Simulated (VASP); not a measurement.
These are LDA (Ceperley-Alder, Perdew-Zunger), VASP's LDA PAW potentials (set 64) (plane waves; VASP) values and carry that method's errors.

VASP input:

### POSCAR
```
CaO
1
    0.0000000000     2.3597750707     2.3597750707
    2.3597750707    -0.0000000000     2.3597750707
    2.3597750707     2.3597750707     0.0000000000
Ca O
1 1
Direct
  0.0000000000   0.0000000000   0.0000000000
  0.5000000000   0.5000000000   0.5000000000
```

### KPOINTS
```
Regular mesh
0
G
9 9 9
```

### INCAR
```
! general
SYSTEM = CaO
PREC   = Accurate
ENCUT  = 520
LREAL  = .FALSE.
LASPH  = .TRUE.

! electronic loop
EDIFF  = 1E-6
NELM   = 100
ALGO   = Normal

! smearing
ISMEAR = 0
SIGMA  = 0.05

! ions
IBRION = 2
NSW    = 60
ISIF   = 3
EDIFFG = -0.01

! output
LWAVE  = .FALSE.
LCHARG = .FALSE.
```

POTCAR, in this order: Ca_sv O (LDA.64 set). Program: vasp_std.

What VASP printed:

### OSZICAR
```
       N       E                     dE             d eps       ncg     rms          rms(c)
DAV:   1     0.127234148676E+03    0.12723E+03   -0.87616E+03   848   0.137E+03
DAV:   2    -0.100352807986E+02   -0.13727E+03   -0.12979E+03   964   0.340E+02
DAV:   3    -0.157545190697E+02   -0.57192E+01   -0.56795E+01  1084   0.728E+01
DAV:   4    -0.159352117325E+02   -0.18069E+00   -0.18056E+00  1196   0.117E+01
DAV:   5    -0.159365577183E+02   -0.13460E-02   -0.13459E-02  1056   0.112E+00    0.846E+00
DAV:   6    -0.143348747159E+02    0.16017E+01   -0.83683E+00   968   0.273E+01    0.366E+00
DAV:   7    -0.142525030689E+02    0.82372E-01   -0.69142E-01  1128   0.846E+00    0.171E+00
DAV:   8    -0.142231399108E+02    0.29363E-01   -0.75090E-02  1028   0.311E+00    0.349E-01
DAV:   9    -0.142210651324E+02    0.20748E-02   -0.14348E-02  1020   0.102E+00    0.109E-01
DAV:  10    -0.142211559688E+02   -0.90836E-04   -0.12264E-03  1004   0.359E-01    0.230E-02
DAV:  11    -0.142211723172E+02   -0.16348E-04   -0.18459E-04  1232   0.110E-01    0.277E-02
DAV:  12    -0.142211589752E+02    0.13342E-04   -0.45218E-05  1036   0.725E-02    0.275E-03
DAV:  13    -0.142211592142E+02   -0.23904E-06   -0.33488E-06  1008   0.175E-02
   1 F= -.14221159E+02 E0= -.14221159E+02  d E =-.142212E+02
```

**OUTCAR**
```
------------------------ aborting loop because EDIFF is reached ----------------------------------------
  FORCE on cell =-STRESS in cart. coord.  units (eV):
  Direction    XX          YY          ZZ          XY          YZ          ZX
  --------------------------------------------------------------------------------------
  Total       -0.0006212     -0.0006212     -0.0006212      0.0000000     -0.0000000      0.0000000
  in kB       -0.0378704     -0.0378704     -0.0378704      0.0000000     -0.0000000      0.0000000
  external PRESSURE =      -0.0378704 kB  Pullay stress =       0.0000000 kB
  volume of cell :       26.28
      direct lattice vectors                 reciprocal lattice vectors
     0.000000000  2.359775071  2.359775071    -0.211884601  0.211884601  0.211884601
     2.359775071  0.000000000  2.359775071     0.211884601 -0.211884601  0.211884601
     2.359775071  2.359775071  0.000000000     0.211884601  0.211884601 -0.211884601
  FREE ENERGIE OF THE ION-ELECTRON SYSTEM (eV)
  ---------------------------------------------------
  free  energy   TOTEN  =       -14.2211592142 eV

  energy  without entropy=      -14.2211592142  energy(sigma->0) =      -14.22115921

 reached required accuracy - stopping structural energy minimisation
```
(Selected blocks of OUTCAR.)

OUTCAR:
```
 val. band max:        2.3407163579   @ k =   0.0000   0.0000   0.0000

 cond. band min:       5.8256310282   @ k =   0.4444   0.4444   0.0000


 Fermi energy:         2.5441613550

 k-point     1 :       0.0000    0.0000    0.0000
  band No.  band energies     occupation
      1     -34.5104      2.00000
      2     -15.5102      2.00000
      3     -15.5102      2.00000
      4     -15.5102      2.00000
      5     -12.9755      2.00000
      6       2.3407      2.00000
      7       2.3407      2.00000
      8       2.3407      2.00000
      9       7.3588      0.00000
     10       8.5725      0.00000
     11       8.5725      0.00000
     12       8.5725      0.00000

 k-point     2 :       0.1111    0.0000    0.0000
  band No.  band energies     occupation
      1     -34.4939      2.00000
      2     -15.7489      2.00000
      3     -15.5179      2.00000
      4     -15.5179      2.00000
      5     -12.7302      2.00000
      6       1.8774      2.00000
      7       2.1479      2.00000
      8       2.1479      2.00000
      9       7.9229      0.00000
     10       8.5369      0.00000
     11       8.8033      0.00000
     12       8.8033      0.00000

 k-point     3 :       0.2222    0.0000    0.0000
  band No.  band energies     occupation
      1     -34.4520      2.00000
      2     -16.2301      2.00000
      3     -15.5373      2.00000
      4     -15.5373      2.00000
      5     -12.2315      2.00000
      6       0.9352      2.00000
      7       1.7114      2.00000
      8       1.7114      2.00000
      9       8.5576      0.00000
     10       9.2093      0.00000
     11       9.4292      0.00000
     12       9.4292      0.00000

 k-point     4 :       0.3333    0.0000    0.0000
  band No.  band energies     occupation
      1     -34.4038      2.00000
      2     -16.6658      2.00000
      3     -15.5591      2.00000
      4     -15.5591      2.00000
      5     -11.7717      2.00000
      6       0.0657      2.00000
...
```

The compound is CaO in the rock salt structure. It was relaxed first, which changed the volume by -6 %. The start is the result of an earlier pass.
